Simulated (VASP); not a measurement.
# CaZn2Sb2 (P-3m1) in VASP: single point with PBEsol

Aim: the single point of CaZn2Sb2 with PBEsol.

Everything below comes from runs of VASP 6.6.1. Logs are shortened: lines on timing, memory, paths and dates and some standing lists are left out, and cuts for length are marked.

### 1 The cell of the first run

The structure is trigonal, space group P-3m1 (No. 164). The conventional cell has a = 4.411 Å, b = 4.411 Å, c = 7.343 Å, α = 90.00°, β = 90.00°, γ = 120.00°. Ca (site symmetry -3m) has 6 Sb at 3.17 Å and 6 Zn at 3.71 Å within 4.2 Å. Zn (site symmetry 3m) has 4 Sb at 2.67 to 2.76 Å and 3 Zn at 3.20 Å within 3.5 Å. Sb (site symmetry 3m) has 4 Zn at 2.67 to 2.76 Å and 3 Ca at 3.17 Å within 3.5 Å.

### 2 Single point, PBEsol

File INCAR:

```
  ALGO = Fast
  EDIFF = 1E-7
  ENCUT = 520
  GGA = PS
  ISIF = 2
  ISMEAR = 0
  LASPH = True
  LCHARG = True
  LELF = True
  LREAL = False
  LVHAR = True
  LWAVE = False
  NBANDS = 30
  NELM = 100
  PREC = Accurate
  SIGMA = 0.05
```

File KPOINTS:

```
k-points
0
Gamma
  12 12 6
```

File POSCAR:

```
CaZn2Sb2
1.0
    4.4108111504      0.0000000000      0.0000000000
   -2.2054055752      3.8198745076      0.0000000000
    0.0000000000      0.0000000000      7.3434647992
Ca Zn Sb
1 2 2
Direct
    0.0000000000      0.0000000000      0.0000000000
    0.3333333333      0.6666666667      0.6323946149
    0.6666666667      0.3333333333      0.3676053851
    0.3333333333      0.6666666667      0.2565517587
    0.6666666667      0.3333333333      0.7434482413
```

Potentials or basis: VASP PAW PBE potentials, release 64 (Ca_sv, Zn, Sb).

On the command line:

```sh
$ cat potpaw_PBE.64/Ca_sv/POTCAR potpaw_PBE.64/Zn/POTCAR potpaw_PBE.64/Sb/POTCAR > POTCAR
$ mpirun -np 1 vasp_std > vasp.out
```

OUTCAR:

```text
EDIFF = 1E-7
   ENCUT = 520
   GGA = PS
   ISIF = 2
   ISMEAR = 0
   LASPH = True
   LREAL = False
   NELM = 100
   PREC = Accurate

 ion  position               nearest neighbor table
   1  0.000  0.000  0.000-   4 3.17   5 3.17   5 3.17   4 3.17   5 3.17   4 3.17
   2  0.333  0.667  0.632-   5 2.67   5 2.67   5 2.67   4 2.76
   3  0.667  0.333  0.368-   4 2.67   4 2.67   4 2.67   5 2.76
   4  0.333  0.667  0.257-   3 2.67   3 2.67   3 2.67   2 2.76   1 3.17   1 3.17   1 3.17
   5  0.667  0.333  0.743-   2 2.67   2 2.67   2 2.67   3 2.76   1 3.17   1 3.17   1 3.17

  LATTYP: Found a hexagonal cell.
 ALAT       =     4.4108111504
 C/A-ratio  =     1.6648785334

  Lattice vectors:

 A1 = (   4.4108111504,   0.0000000000,   0.0000000000)
 A2 = (  -2.2054055752,   3.8198745076,   0.0000000000)
 A3 = (   0.0000000000,   0.0000000000,   7.3434647992)

Analysis of symmetry for initial positions (statically):
=====================================================================
 Subroutine PRICEL returns:
 Original cell was already a primitive cell.

 Routine SETGRP: Setting up the symmetry group for a
 hexagonal supercell.

 Subroutine GETGRP returns: Found 12 space group operations
 (whereof 12 operations were pure point group operations)
 out of a pool of 24 trial point group operations.

The static configuration has the point symmetry D_3d.

Analysis of symmetry for dynamics (positions and initial velocities):
=====================================================================
 Subroutine PRICEL returns:
 Original cell was already a primitive cell.

 Routine SETGRP: Setting up the symmetry group for a
 hexagonal supercell.

 Subroutine GETGRP returns: Found 12 space group operations
 (whereof 12 operations were pure point group operations)
 out of a pool of 24 trial point group operations.

The dynamic configuration has the point symmetry D_3d.

 Subroutine INISYM returns: Found 12 space group operations
 (whereof 12 operations are pure point group operations),
 and found     1 'primitive' translations

----------------------------------------------------------------------------------------

                                     Primitive cell

  volume of cell :     123.7282

  direct lattice vectors                    reciprocal lattice vectors
     4.410811150  0.000000000  0.000000000     0.226715669  0.130894352  0.000000000
    -2.205405575  3.819874508  0.000000000     0.000000000  0.261788705  0.000000000
     0.000000000  0.000000000  7.343464799     0.000000000  0.000000000  0.136175501

  length of vectors
     4.410811150  4.410811150  7.343464799     0.261788705  0.261788705  0.136175501

  position of ions in fractional coordinates (direct lattice)
     0.000000000  0.000000000  0.000000000
     0.333333333  0.666666667  0.632394615
     0.666666667  0.333333333  0.367605385
     0.333333333  0.666666667  0.256551759
     0.666666667  0.333333333  0.743448241

  ion indices of the primitive-cell ions
   primitive index   ion index
                 1           1
                 2           2
                 3           3
                 4           4
                 5           5

----------------------------------------------------------------------------------------

 KPOINTS: k-points

Automatic generation of k-mesh.
 Grid dimensions read from file:
 generate k-points for:   12   12    6

 Generating k-lattice:

  Cartesian coordinates                     Fractional coordinates (reciprocal lattice)
     0.018892972  0.010907863  0.000000000     0.083333333  0.000000000  0.000000000
     0.000000000  0.021815725  0.000000000     0.000000000  0.083333333  0.000000000
     0.000000000  0.000000000  0.022695917     0.000000000  0.000000000  0.166666667

  Length of vectors
     0.021815725  0.021815725  0.022695917

  Shift w.r.t. Gamma in fractional coordinates (k-lattice)
     0.000000000  0.000000000  0.000000000

 Subroutine IBZKPT returns following result:
 ===========================================

 Found    100 irreducible k-points:

 Following reciprocal coordinates:
            Coordinates               Weight
  0.000000  0.000000  0.000000      1.000000
  0.083333  0.000000  0.000000      6.000000
  0.166667  0.000000  0.000000      6.000000
  0.250000 -0.000000  0.000000      6.000000
  0.333333  0.000000  0.000000      6.000000
  0.416667  0.000000  0.000000      6.000000
[... 16 lines left out ...]
  0.166667  0.000000  0.166667      6.000000
  0.000000  0.166667  0.166667      6.000000
 [... further k-points ...]
   k-points           NKPTS =    100   k-points in BZ     NKDIM =    100   number of bands    NBANDS=     30
   number of dos      NEDOS =    301   number of ions     NIONS =      5
   total plane-waves  NPLWV =  72576
   dimension x,y,z NGX =    36 NGY =   36 NGZ =   56
   dimension x,y,z NGXF=    72 NGYF=   72 NGZF=  112
   ions per type =               1   2   2
   NGX,Y,Z   is equivalent  to a cutoff of  13.57, 13.57, 12.68 a.u.
   NGXF,Y,Z  is equivalent  to a cutoff of  27.14, 27.14, 25.36 a.u.
 SYSTEM =  unknown system
   PREC   = accura    normal or accurate (medium, high low for compatibility)
   ISTART =      0    job   : 0-new  1-cont  2-samecut
   ICHARG =      2    charge: 1-file 2-atom 10-const
   ISPIN  =      1    spin polarized calculation?
   LNONCOLLINEAR =      F non collinear calculations
   LSORBIT =      F    spin-orbit coupling
   LASPH  =      T    aspherical Exc in radial PAW
   ENCUT  =  520.0 eV  38.22 Ry    6.18 a.u.   8.20  8.20 13.65*2*pi/ulx,y,z
   NELM   =    100;   NELMIN=  2; NELMDL= -5     # of ELM steps
   EDIFF  = 0.1E-06   stopping-criterion for ELM
   LREAL  =      F    real-space projection
   EDIFFG = 0.1E-05   stopping-criterion for IOM
   NSW    =      0    number of steps for IOM
   IBRION =     -1    ionic relax: 0-MD 1-quasi-New 2-CG
   NFREE  =      0    steps in history (QN), initial steepest desc. (CG)
   ISIF   =      2    stress and relaxation
   ISYM   =      2    0-nonsym 1-usesym 2-fastsym
   POTIM  = 0.5000    time-step for ionic-motion
   TEBEG  =    0.0;   TEEND  =   0.0 temperature during run
   PSTRESS=    0.0 pullay stress
   NELECT =      44.0000    total number of electrons
   NUPDOWN=      -1.0000    fix difference up-down
   EMIN   =  10.00;   EMAX   =-10.00  energy-range for DOS
   EFERMI =   0.00;   METHOD = LEGACY
   ISMEAR =     0;   SIGMA  =   0.05  broadening in eV -4-tet -1-fermi 0-gaus
   EFERMI_NEDOS =   21; number of points for ismear=-14 and -15
   IALGO  =     68    algorithm
   IMIX   =      4    mixing-type and parameters
     AMIX     =   0.40;   BMIX     =  1.00
     AMIX_MAG =   1.60;   BMIX_MAG =  1.00
  volume/ion in A,a.u.               =      24.75       166.99
  Fermi-wavevector in a.u.,A,eV,Ry     =   1.159853  2.191804 18.303352  1.345258
  Thomas-Fermi vector in A             =   2.296441
   LORBIT       =      0    0 simple, 1 ext, 2 COOP (PROOUT), +10 PAW based schemes
   GGA     = PS    functional components
   LHFCALC =     F    Hartree Fock is set to
   AEXX    =    0.0000 exact exchange contribution
   IVDW    =     0    specifies the selected vdW correction
   LEPSILON=     F    determine dielectric tensor
   LRPA    =     F    only Hartree local field effects (RPA)
 non-spin polarized calculation
 RMM-DIIS sequential band-by-band and
 Gauss-broadening in eV      SIGMA  =   0.05
  energy-cutoff  :      520.00
  volume of cell :      123.73
 maximum number of plane-waves:      3369
 NGX is ok and might be reduce to    36
   NGX = 17   NGY = 17   NGZ = 27

 number of electron      43.9999994 magnetization

 Free energy of the ion-electron system (eV)
  ---------------------------------------------------
  ext. energy  EPLUGINS =         0.00000000
  ---------------------------------------------------
  free energy    TOTEN  =       -16.59738082 eV

  energy without entropy =      -16.59703651  energy(sigma->0) =      -16.59720867

 E-fermi :   4.8220     XC(G=0):  -9.7913

 val. band max:        4.7948733582   @ k =   0.0833   0.0000   0.0000
 cond. band min:       4.8237345052   @ k =   0.0000   0.0000   0.5000
 fundamental gap:      0.0288611470
 Fermi energy:         4.8219540386

 k-point     1 :       0.0000    0.0000    0.0000
  band No.  band energies     occupation
      1     -36.5061      2.00000
      2     -17.6511      2.00000
      3     -17.5945      2.00000
      4     -17.5945      2.00000
      5      -6.3285      2.00000
      6      -5.1220      2.00000
[... 22 lines left out ...]
     29       7.6002      0.00000
     30       8.2576      0.00000

 k-point     2 :       0.0833    0.0000    0.0000
  band No.  band energies     occupation
      1     -36.5059      2.00000
      2     -17.6504      2.00000
      3     -17.5974      2.00000
      4     -17.5951      2.00000
      5      -6.2730      2.00000
      6      -5.0946      2.00000
[... 22 lines left out ...]
     29       7.4989      0.00000
     30       8.2236      0.00000

 k-point     3 :       0.1667    0.0000    0.0000
  band No.  band energies     occupation
      1     -36.5055      2.00000
      2     -17.6483      2.00000
      3     -17.6054      2.00000
      4     -17.5969      2.00000
      5      -6.1115      2.00000
      6      -5.0195      2.00000
[... 22 lines left out ...]
     29       8.3572      0.00000
     30       8.7809      0.00000

 k-point     4 :       0.2500   -0.0000    0.0000
  band No.  band energies     occupation
      1     -36.5050      2.00000
      2     -17.6456      2.00000
      3     -17.6163      2.00000
      4     -17.5992      2.00000
      5      -5.8618      2.00000
      6      -4.9194      2.00000
[... 22 lines left out ...]
     29       8.8882      0.00000
     30       9.2069      0.00000

 k-point     5 :       0.3333    0.0000    0.0000
  band No.  band energies     occupation
      1     -36.5044      2.00000
      2     -17.6429      2.00000
      3     -17.6270      2.00000
      4     -17.6017      2.00000
      5      -5.5602      2.00000
      6      -4.8323      2.00000
[... 22 lines left out ...]
     29       8.7023      0.00000
     30       9.7038      0.00000
[... 526 lines left out ...]
     29       7.8505      0.00000
     30       8.5165      0.00000

 k-point    22 :       0.0000    0.0833    0.1667
  band No.  band energies     occupation
      1     -36.5059      2.00000
      2     -17.6504      2.00000
      3     -17.5974      2.00000
      4     -17.5951      2.00000
      5      -6.2244      2.00000
      6      -5.1748      2.00000
[... 22 lines left out ...]
     29       8.0093      0.00000
     30       8.1369      0.00000

 k-point    23 :       0.1667    0.0000    0.1667
  band No.  band energies     occupation
      1     -36.5055      2.00000
      2     -17.6484      2.00000
      3     -17.6054      2.00000
      4     -17.5969      2.00000
      5      -6.0645      2.00000
      6      -5.0930      2.00000
[... 22 lines left out ...]
     29       8.3068      0.00000
     30       8.9498      0.00000

 k-point    24 :       0.0000    0.1667    0.1667
  band No.  band energies     occupation
      1     -36.5055      2.00000
      2     -17.6484      2.00000
      3     -17.6054      2.00000
      4     -17.5969      2.00000
      5      -6.0681      2.00000
      6      -5.0858      2.00000
[... 22 lines left out ...]
     29       8.2338      0.00000
     30       8.8712      0.00000

 [... further k-points ...]

------------------------ aborting loop because EDIFF is reached ----------------------------------------

  FORCE on cell =-STRESS in cart. coord.  units (eV):
  Direction    XX          YY          ZZ          XY          YZ          ZX
  --------------------------------------------------------------------------------------
  -------------------------------------------------------------------------------------
  Total        0.1805056      0.1805056      0.1536586     -0.0000000      0.0000000      0.0000000
  in kB        2.3373987      2.3373987      1.9897519     -0.0000000      0.0000000      0.0000000
  external PRESSURE =       2.2215164 kB  Pullay stress =       0.0000000 kB

 VOLUME and BASIS-vectors are now :
 -----------------------------------------------------------------------------
  energy-cutoff  :      520.00
  volume of cell :      123.73
      direct lattice vectors                 reciprocal lattice vectors
     4.410811150  0.000000000  0.000000000     0.226715669  0.130894352  0.000000000
    -2.205405575  3.819874508  0.000000000     0.000000000  0.261788705  0.000000000
     0.000000000  0.000000000  7.343464799     0.000000000  0.000000000  0.136175501

 POSITION                                       TOTAL-FORCE (eV/Angst)
 -----------------------------------------------------------------------------------
      0.00000      0.00000      0.00000        -0.000000      0.000000      0.000000
     -0.00000      2.54658      4.64397         0.000000      0.000000      0.004694
      2.20541      1.27329      2.69950         0.000000      0.000000     -0.004694
     -0.00000      2.54658      1.88398        -0.000000      0.000000     -0.011433
      2.20541      1.27329      5.45949         0.000000      0.000000      0.011433
 -----------------------------------------------------------------------------------
    total drift:                               -0.000000      0.000000     -0.000000

  FREE ENERGIE OF THE ION-ELECTRON SYSTEM (eV)
  ---------------------------------------------------
  free  energy   TOTEN  =       -16.5973808232 eV

  energy  without entropy=      -16.5970365138  energy(sigma->0) =      -16.59720867
```

Wall time 14 min (1 thread of Intel Xeon Platinum 8488C (Sapphire Rapids), shared host); peak memory 0.53 GiB.

What came out:

```
Free energy            : -16.5974 eV
Pressure               : 0.2 GPa
Largest force          : 0.011 eV/Å
Band gap on the k mesh : zero (bands 22 and 23 overlap by 0.18 eV)
```

Forces on the atoms (eV/Å):
```
Ca   0.000  0.000  0.000
Zn   0.000  0.000  0.005
Zn   0.000  0.000 -0.005
Sb   0.000  0.000 -0.011
Sb   0.000  0.000  0.011
```

Caveat: semilocal functionals underestimate gaps, and a narrow one can read as zero; the PAW data sets were made with another functional, which shifts forces and pressure a little; spin-orbit coupling is left out, which moves the levels of the heavy elements.

The gap in the log of VASP goes by the Fermi energy; the results here count the filled bands.